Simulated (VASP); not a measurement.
A VASP calculation is set up with these files.

File KPOINTS:
```
Regular mesh
0
Gamma
 14 14 8
0 0 0
```

POSCAR:
```
Ta2N
1
    3.0854670000     0.0000000000     0.0000000000
   -1.5427330000     2.6720930000     0.0000000000
    0.0000000000     0.0000000000     4.8269850000
Ta N
2 1
Direct
  0.6666670000   0.3333330000   0.7452900000
  0.3333330000   0.6666670000   0.2547100000
  0.0000000000   0.0000000000   0.0000000000
```

INCAR:
```
ALGO = Normal
EDIFF = 1E-6
ENCUT = 400
GGA = PE
GGA_COMPAT = .FALSE.
ISIF = 2
ISMEAR = -1
LASPH = .TRUE.
LCHARG = .FALSE.
LMAXMIX = 6
LNONCOLLINEAR = .TRUE.
LORBIT = 11
LREAL = .FALSE.
LSORBIT = .TRUE.
LWAVE = .FALSE.
MAGMOM = 9*0.0
NELM = 100
PREC = Accurate
SIGMA = 0.136
SYSTEM = Ta2N
```

POTCAR, in this order: Ta_pv N (PBE.64 set). Program: vasp_ncl.

**Question.** Translate this PBE+SOC calculation to the unnamed code.

**Answer.** One equivalent input (not run):
Unnamed-code input:
```yaml
crystal:
  lattice:
    - [3.0854670, 0.0000000, 0.0000000]
    - [-1.5427330, 2.6720930, 0.0000000]
    - [0.0000000, 0.0000000, 4.8269850]
  atoms:
    - { symbol: Ta, position: [0.6666670, 0.3333330, 0.7452900] }
    - { symbol: Ta, position: [0.3333330, 0.6666670, 0.2547100] }
    - { symbol: N, position: [0.0000000, 0.0000000, 0.0000000] }
kpoints:
  mp_grid: { grid: [14, 14, 8] }
hamiltonian:
  xc: pbe
  pseudopotentials: { kind: paw }
magnetization: { noncollinear: true, spin_orbit: true }
scf:
  occupations: { method: fermi_dirac, width: 0.136 }
  max_iter: 100
output: { forces: true, stress: true, eigenvalues: true }
```
Limits of the translation: each code has its own PAW files, so the cut-off isn't converted (ENCUT is set for VASP's; basis.ecutwfc is left out, and the unnamed code then takes the one that its files recommend); the unnamed code stops its SCF on the density residual and VASP on the energy change (EDIFF).

The structure comes from a computed database's Ta2N entry; how it stands against other phases isn't given here. The cell was not relaxed at this level. The run is one of a series of settings (GGA_COMPAT = .FALSE., LNONCOLLINEAR = .TRUE., LSORBIT = .TRUE., MAGMOM = 0.0 0.0 0.0 0.0 0.0 0.0 0.0 0.0 0.0, program vasp_ncl against the base run), some of them coarse on purpose.
